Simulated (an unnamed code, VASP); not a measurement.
# MoS2: VASP beside the unnamed code, part 2 of 3

One calculation is typed for both programs; each brings its own data sets. How far apart do they land? The cell is taken from a series of runs on this material, whose earlier steps may have relaxed, scaled, displaced or heated it; both programs get it as it stands.

VASP 6.6.1 and the unnamed code.

So far: Starting point; VASP: zone-centre phonons, PBEsol, pair 1.

## (3) the unnamed code: zone-centre phonons, PBEsol, pair 1

Level of this step: the unnamed code beside VASP: Kohn-Sham DFT, plane waves, PBEsol (unnamed code).

The unnamed code runs on its PAW soft_1 files.

The same cell, functional and mesh now go to the unnamed code, which takes its cutoff from its data sets.

Contents of input.yaml:

```yaml
crystal:
  lattice:
    - [3.0463820622, 0.0, 0.0]
    - [-1.5231910311, 2.6382442555, 0.0]
    - [0.0, 0.0, 30.0]
  atoms:
    - { symbol: Mo, position: [0.3333333333, 0.6666666667, 0.3333333333] }
    - { symbol: S, position: [0.6666666667, 0.3333333333, 0.3864220272] }
    - { symbol: S, position: [0.6666666667, 0.3333333333, 0.2802446395] }
  periodic: [true, true, false]
kpoints:
  mp_grid: { grid: [12, 12, 1] }
hamiltonian:
  xc: pbesol
  pseudopotentials: { kind: paw, paw: { folder: soft_1 }, xc_functional: pbe }
scf:
  occupations: { method: fixed }
output:
  eigenvalues: true
phonons:
  method: dfpt
```

Command:

```sh
$ dft run input.yaml --threads 4 --pin off --max-ram 16384MiB --backend cpu --events-out ev --progress --plain --runs-dir out
```

Numbers of over 12 decimals in the logs are rounded to 6 here.

The program printed:

```text
Engine: dft, x86_64-unknown-linux-gnu
Pseudopotentials: kind: paw
Pseudopotential: Mo, paw, valence charge 14, recommended cutoff 420 eV (normal), soft_1/Mo.paw
Pseudopotential: S, paw, valence charge 6, recommended cutoff 420 eV (normal), soft_1/S.paw
Functional definition: PBEsol
  exchange = pbesol_x
  correlation = pbesol_c
Crystal: 3 atoms, lattice volume = 241.113 Å³
Basis set: ecut = 420 eV, 4685 PW (Γ), exchange–correlation on 48×48×432 points (8 copies of the dense FFT grid, shifted against one another)
Bands: 17, of which v1, the nominal top of the filled ones, is band 13 counted from 1 (12 counted from 0)
Symmetry: 12 space group operations
k-points: 43 of 144 (irreducible under 2 space group operations, time reversal used)
Non-local potential: Mo, projectors of the file, l = 0: 3, l = 1: 2, l = 2: 2, l = 3: 1
Non-local potential: S, projectors of the file, l = 0: 2, l = 1: 2, l = 2: 1
PAW form: soft (Blöchl's): semilocal exchange-correlation on the pseudo side does not see the compensation charge
PAW frozen core: Mo, regenerated for the run's functional, and the local potential with it (the file was generated under x = pbe(κ = 0.804, μ = 0.219515), c = pbe(β = 0.066725))
PAW frozen core: S, regenerated for the run's functional, and the local potential with it (the file was generated under x = pbe(κ = 0.804, μ = 0.219515), c = pbe(β = 0.066725))
PAW one-centre angular grid: Mo, 590 points (default); XC on 64 Gauss nodes
PAW one-centre angular grid: S, 110 points (default); XC on 64 Gauss nodes
Initial density: superposition of atomic densities (neutral atoms: chi_scale 0, normalization atom)
Initial wavefunctions: pseudopotential atomic-orbital guess
Functional: x = pbesol(κ = 0.804, μ = 0.123457), c = pbesol(β = 0.046)
SCF iter   1: F=—  HF=-6671.389989 eV  |F-HF|=—  |Δ(HF+E_count)|=         —  Δρ=3.86e-2  dr2=4.88e0  ethr=3.10e-3  ⟨swp⟩=7.3  Hψ=5367  notcnv=0  defer=73
preconditioner: auto → none  [insulator: Δε(μ)=1.708 eV  Ē_g=9.170 eV  n_scr=16 (ndim 8)  ℏωp=10.1 eV  f_vac=0.757  ε∞_Penn≈2.2]
SCF iter   2: F=—  HF=-6671.820137 eV  |F-HF|=—  |Δ(HF+E_count)|=   4.30e-1  Δρ=4.38e-2  dr2=1.35e1  ethr=3.10e-3  ⟨swp⟩=5.5  Hψ=2887  notcnv=0  defer=77  recentre
SCF iter   3: F=—  HF=-6670.413524 eV  |F-HF|=—  |Δ(HF+E_count)|=    1.41e0  Δρ=2.11e-2  dr2=1.75e0  ethr=3.10e-3  ⟨swp⟩=5.7  Hψ=2619  notcnv=0  defer=70
SCF iter   4: F=—  HF=-6670.092103 eV  |F-HF|=—  |Δ(HF+E_count)|=   3.21e-1  Δρ=5.72e-3  dr2=3.55e-2  ethr=3.10e-3  ⟨swp⟩=4.3  Hψ=2099  notcnv=0  defer=72
SCF iter   5: F=—  HF=-6670.090115 eV  |F-HF|=—  |Δ(HF+E_count)|=   1.99e-3  Δρ=2.44e-3  dr2=2.52e-2  ethr=1.37e-4  ⟨swp⟩=4.2  Hψ=1846  notcnv=0  defer=85
SCF iter   6: F=—  HF=-6670.085611 eV  |F-HF|=—  |Δ(HF+E_count)|=   4.50e-3  Δρ=5.25e-4  dr2=7.15e-4  ethr=9.70e-5  ⟨swp⟩=3.4  Hψ=1311  notcnv=0  defer=85
SCF iter   7: F=—  HF=-6670.085537 eV  |F-HF|=—  |Δ(HF+E_count)|=   7.36e-5  Δρ=6.63e-5  dr2=1.60e-5  ethr=2.75e-6  ⟨swp⟩=3.4  Hψ=1792  notcnv=0  defer=85
SCF iter   8: F=—  HF=-6670.085537 eV  |F-HF|=—  |Δ(HF+E_count)|=   3.92e-7  Δρ=1.97e-5  dr2=9.82e-7  ethr=6.17e-8  ⟨swp⟩=4.3  Hψ=1901  notcnv=0  defer=83
SCF iter   9: F=—  HF=-6670.085621 eV  |F-HF|=—  |Δ(HF+E_count)|=   8.45e-5  Δρ=4.05e-6  dr2=6.28e-8  ethr=3.78e-9  ⟨swp⟩=3.6  Hψ=1561  notcnv=0  defer=83
SCF iter  10: F=—  HF=-6670.085621 eV  |F-HF|=—  |Δ(HF+E_count)|=   8.86e-9  Δρ=1.69e-6  dr2=5.99e-9  ethr=2.42e-10  ⟨swp⟩=3.4  Hψ=1416  notcnv=0  defer=81
SCF iter  11: F=—  HF=-6670.085621 eV  |F-HF|=—  |Δ(HF+E_count)|=   1.36e-9  Δρ=2.27e-7  dr2=1.29e-10  ethr=2.30e-11  ⟨swp⟩=3.6  Hψ=1662  notcnv=0  defer=81
SCF iter  12: F=-6670.085621 eV  HF=-6670.085621 eV  |F-HF|=1.27e-11  |Δ(HF+E_count)|=  1.46e-11  Δρ=8.00e-8  dr2=1.10e-11  ethr=1.00e-12  ⟨swp⟩=21.4  Hψ=9228  notcnv=0
SCF 1 converged in 12 iterations: F = -6670.085621 eV  dr2 = 1.10e-11
  greatest PAW one-centre occupation: 0.999 electrons in one spin orbital (limit 2), on the Mo atom at site 0 (counted from 0), in its partial waves of l = 0
DFPT response loops at Γ: preconditioner auto → none (the input reference at scf.mixing.eps_inf says where Resta's filter doesn't serve); β = 0.50; Broyden in place of MSR1
SCF converged after 12 iterations
Free energy (F): -6670.085621 eV
Harris-Foulkes:  -6670.085621 eV  (|F-HF|=1.27e-11)
Internal energy: -6670.085621 eV  (E = F + TS)
E sigma→0 (E₀):  -6670.085621 eV
Fermi energy:    -5.832176 eV
--- Per-component energies (eV) ---
  E_band       = -575.027849
  E_kinetic    = 638.477196
  E_local      = -47837.479413  (includes V_loc(G=0)·N_el)
  E_nonlocal   = 219.321815
  E_hartree    = 23485.938084
  E_xc         = -353.280604
  E_vxc        = -387.059982  (∫ρ·V_xc dr)
  E_paw        = -4338.868794  (= ΣΔE_a)
  E_vpaw       = -180.163803  (= ΣTr[D̂ρ^β])
  E_aug_tail   = 0.000042  (compensation charges beyond the density's cutoff)
  E_ewald      = 21515.472854
  E_core_change = 0.333199  (= ΣΔE_core)
  E_smearing   = -0.000000  (= −TS)
  E_closure    = -0.000000  (closes the sum)
  Σ components = -6670.085621   (vs F -6670.085621, Δ=0.00e0)
--- Band table (eV; the first three rows and the last of 43) ---
  k-point 0: bands = [... 9 lower, -8.0756, -7.0505, -7.0505, -6.3389, -2.7048, -2.7048, -2.5158, -2.5158]
  k-point 1: bands = [... 9 lower, -8.1471, -7.2453, -6.9213, -6.3464, -2.9035, -2.8762, -2.6548, -2.5085]
  k-point 2: bands = [... 9 lower, -7.7877, -7.6972, -6.9790, -6.4689, -3.5584, -2.9773, -2.9647, -2.0796]
  k-point 42: bands = [... 9 lower, -9.4239, -8.9518, -7.6620, -6.3322, -3.5539, -2.7902, -2.4428, -0.8180]
--- Phonons (Γ-DFPT): 4 representative perturbations + reference, on 43 of 144 k-points (Σ response iterations 19) ---
  k mesh reduced under 2 symmetry operations, with k and −k counted as one. Each operation leaves every solved perturbation unchanged. A smaller set is not used because it would not reduce the number of displacements times k-points to solve
  ASR residual: 2.453e-4 → 0.000e0 eV/Å²; symmetrization residual: 9.371e-6 eV/Å²
  ASR residual per site (eV/Å²): 2.45e-4 3.39e-5 3.39e-5
  Γ frequencies (cm⁻¹): 0.00 0.00 0.00 291.53 291.53 397.19 397.19 410.89 483.26
  non-analytic LO–TO correction: not included (Born effective charges unavailable; polar crystals: no LO–TO splitting at Γ)
```

It took 20 s on 4 threads of Intel Xeon Platinum 8488C (Sapphire Rapids), shared host; peak memory 1 GiB.

Reading the cycles: dr2 is the Hartree energy of the density residual (eV), the measure of convergence; HF is the Harris–Foulkes estimate of the energy, which meets the free energy F at convergence.

## (4) Differences

Known differences besides the potentials themselves: fixed occupations in the unnamed code, narrow Gaussian smearing in VASP; the unnamed code cuts the interaction across the vacuum, VASP repeats the sheet without a dipole correction; the cutoff is 420 eV in the unnamed code and 500 eV in VASP; the unnamed code makes its cores anew for this functional, VASP keeps those of its PBE data sets. Total energies have different zeros and are not compared.

Compared:

```
                  quantity  unnamed  VASP  difference
optical mode 1 to 2 (cm⁻¹)   291.5  291.5     +0.00 %
optical mode 3 to 4 (cm⁻¹)   397.2  396.9     +0.07 %
     optical mode 5 (cm⁻¹)   410.9  410.4     +0.13 %
     optical mode 6 (cm⁻¹)   483.3  483.3     -0.01 %
```

Modes are paired by rising frequency, not by their patterns, so a pair may set unlike modes beside each other; they are those without the splitting of longitudinal modes. Where the cell holds vacuum, a pressure given here is an average over it and none of the material.

## (5) the unnamed code: zone-centre phonons, PBEsol, pair 2

Second derivatives magnify differences that forces hide, and they need a tight electronic threshold.

The cell is taken from a series of runs on this material, whose earlier steps may have relaxed, scaled, displaced or heated it; both programs get it as it stands.

input.yaml, the sections that differ from step 3:

```yaml
crystal:
  lattice:
    - [3.0777880629, 0.0, 0.0]
    - [-1.5388940315, 2.6654426499, 0.0]
    - [0.0, 0.0, 30.0]
  atoms:
    - { symbol: Mo, position: [0.3333333333, 0.6666666667, 0.3333333333] }
    - { symbol: S, position: [0.6666666667, 0.3333333333, 0.3860305619] }
    - { symbol: S, position: [0.6666666667, 0.3333333333, 0.2806361048] }
  periodic: [true, true, false]
# kpoints, hamiltonian, scf, output, phonons: as in step 3
```

The program printed:

```text
[...]
Crystal: 3 atoms, lattice volume = 246.110 Å³
Basis set: ecut = 420 eV, 4805 PW (Γ), exchange–correlation on 48×48×432 points (8 copies of the dense FFT grid, shifted against one another)
Bands: 17, of which v1, the nominal top of the filled ones, is band 13 counted from 1 (12 counted from 0)
Symmetry: 12 space group operations
k-points: 43 of 144 (irreducible under 2 space group operations, time reversal used)
[...]
k-point 2: bands = [... 9 lower, -7.9139, -7.8078, -7.0038, -6.4068, -3.5739, -3.0831, -3.0491, -2.2075]
  k-point 42: bands = [... 9 lower, -9.3758, -8.9533, -7.6423, -6.3820, -3.5880, -2.7946, -2.6324, -0.9359]
[...]
ASR residual: 1.321e-4 → 0.000e0 eV/Å²; symmetrization residual: 1.043e-5 eV/Å²
  ASR residual per site (eV/Å²): 8.54e-5 1.32e-4 1.32e-4
  Γ frequencies (cm⁻¹): 0.00 0.00 0.00 289.98 289.98 394.23 394.23 409.53 480.02
[...]
[key lines of the parts left out:]
SCF converged after 11 iterations
Free energy (F): -6670.135660 eV
Fermi energy:    -5.874524 eV
```

Wall time 20 s (4 threads of Intel Xeon Platinum 8488C (Sapphire Rapids), shared host); peak memory 1.1 GiB.

## (6) VASP: zone-centre phonons, PBEsol, pair 2

The same cell, functional and mesh now go to VASP, with its own data sets.

Contents of INCAR:

```
SYSTEM = MoS2
PREC = Accurate
ENCUT = 500
EDIFF = 1E-08
NELM = 120
ISMEAR = 0
SIGMA = 0.01
LREAL = .FALSE.
ALGO = Normal
GGA = PS
NBANDS = 19
LASPH = .TRUE.
LORBIT = 11
LWAVE = .FALSE.
LCHARG = .FALSE.
ISIF = 2
IBRION = 8
GGA_COMPAT = .FALSE.
EFERMI = MIDGAP
NELMDL = -8
KPAR = 2
```

Contents of POSCAR:

```
MoS2
1.0
    3.0777880629      0.0000000000      0.0000000000
   -1.5388940315      2.6654426499      0.0000000000
    0.0000000000      0.0000000000     30.0000000000
Mo S
1 2
Direct
    0.3333333333      0.6666666667      0.3333333333
    0.6666666666      0.3333333334      0.3860305618
    0.6666666666      0.3333333334      0.2806361047
```

Contents of KPOINTS:

```
Automatic mesh
0
Gamma
12 12 1
0 0 0
```

PAW data sets: Mo_sv and S (PBE family, release 64).

Command:

```sh
$ mpirun -np 2 vasp_std
```

The program printed:

```text
[banner, memory and clock lines left out]
running    2 mpi-ranks, on    1 nodes
[...]
[... a notice as in an earlier step ...]

 LDA part: xc-table for (Slater+PW92), standard interpolation
 POSCAR, INCAR and KPOINTS ok, starting setup
[...]
entering main loop
       N       E                     dE             d eps       ncg     rms          rms(c)
DAV:   1     0.152209226755E+03    0.15221E+03   -0.12829E+04  1026   0.100E+03
DAV:   2    -0.117891072055E+02   -0.16400E+03   -0.16028E+03  1016   0.218E+02
DAV:   3    -0.246083661921E+02   -0.12819E+02   -0.12774E+02   986   0.571E+01
DAV:   4    -0.247732383463E+02   -0.16487E+00   -0.16428E+00   991   0.716E+00
[...]
DAV:  27    -0.233852977657E+02   -0.17584E-06   -0.92627E-11   667   0.106E-04    0.642E-05
DAV:  28    -0.233852978237E+02   -0.57916E-07    0.32183E-10   553   0.601E-05    0.364E-05
DAV:  29    -0.233852978325E+02   -0.88235E-08    0.65370E-10   502   0.249E-05
   1 F= -.23385298E+02 E0= -.23385298E+02  d E =0.000000E+00
[...]
RMM:  11    -0.898470581444E-01   -0.10566E-06    0.45268E-08  5334   0.136E-04    0.508E-06
RMM:  12    -0.898470978691E-01   -0.39725E-07   -0.31842E-09  5673   0.127E-04    0.185E-06
RMM:  13    -0.898470986458E-01   -0.77668E-09   -0.70290E-08  5323   0.123E-04    0.752E-07
 first order change of Fermi-energy   0.10203E-03
 force on displaced ion       2 direction 1 : -10.430   0.000   0.000
 Linear response progress:
  Degree of freedom:   4/  4
       N       E                     dE             d eps       ncg     rms          rms(c)
RMM:   1    -0.179251744681E+00   -0.17925E+00   -0.12382E-01  1794   0.191E+00
RMM:   2    -0.161260665143E+00    0.17991E-01   -0.14371E-02  1222   0.610E-01    0.391E-01
RMM:   3    -0.161374089069E+00   -0.11342E-03   -0.10406E-03  1155   0.185E-01    0.288E-01
RMM:   4    -0.161632517249E+00   -0.25843E-03   -0.55913E-04  1138   0.133E-01    0.671E-02
[...]
RMM:  16    -0.161566285431E+00   -0.33193E-07   -0.52154E-08  1385   0.153E-04    0.649E-06
RMM:  17    -0.161566301034E+00   -0.15603E-07    0.30253E-07  1368   0.132E-04    0.565E-06
RMM:  18    -0.161566291370E+00    0.96639E-08    0.62176E-08  1372   0.125E-04    0.338E-06
 first order change of Fermi-energy  -0.31396E+00
 force on displaced ion       2 direction 3 :  -0.000  -0.000 -18.013
 Linear response finished
```

From OUTCAR (step 6):

```text
  Total        1.9286204      1.9286204     -0.0255179     -0.0000000      0.0000000      0.0000000
  in kB       12.5553271     12.5553271     -0.1661214     -0.0000000      0.0000000      0.0000000
  external PRESSURE =       8.3148442 kB  Pullay stress =       0.0000000 kB

 POSITION                                       TOTAL-FORCE (eV/Angst)
 -----------------------------------------------------------------------------------
     -0.00000      1.77696     10.00000         0.000000      0.000000     -0.000000
      1.53889      0.88848     11.58092        -0.000000     -0.000000     -0.000550
      1.53889      0.88848      8.41908        -0.000000     -0.000000      0.000550
 -----------------------------------------------------------------------------------
    total drift:                                0.000001     -0.000000      0.000021

[... 1 part as in an earlier step ...]

[... 1 further part left out ...]
```

## (7) Side by side

The two programs side by side:

```
                  quantity  unnamed  VASP  difference
optical mode 1 to 2 (cm⁻¹)   290.0  289.7     +0.09 %
optical mode 3 to 4 (cm⁻¹)   394.2  393.8     +0.11 %
     optical mode 5 (cm⁻¹)   409.5  409.1     +0.10 %
     optical mode 6 (cm⁻¹)   480.0  480.0     +0.00 %
```

Modes are paired by rising frequency, not by their patterns, so a pair may set unlike modes beside each other; they are those without the splitting of longitudinal modes. Where the cell holds vacuum, a pressure given here is an average over it and none of the material.

(Continued in part 3 of 3.)

[Lines on the potential files, build, host, timing and source positions are cut from VASP's logs without a mark.]

[Logs are printed without paths, hosts, clocks, repeated set-up lines and the standing remarks that a program may print on its own settings, such as how far it seeks lower states.]

[Hosts, paths, dates, database ids (printed as entryN), source tags and the programs' standing remarks are cut or masked in the printed files.]

[VASP runs that did not converge can be left out without a line of their own.]
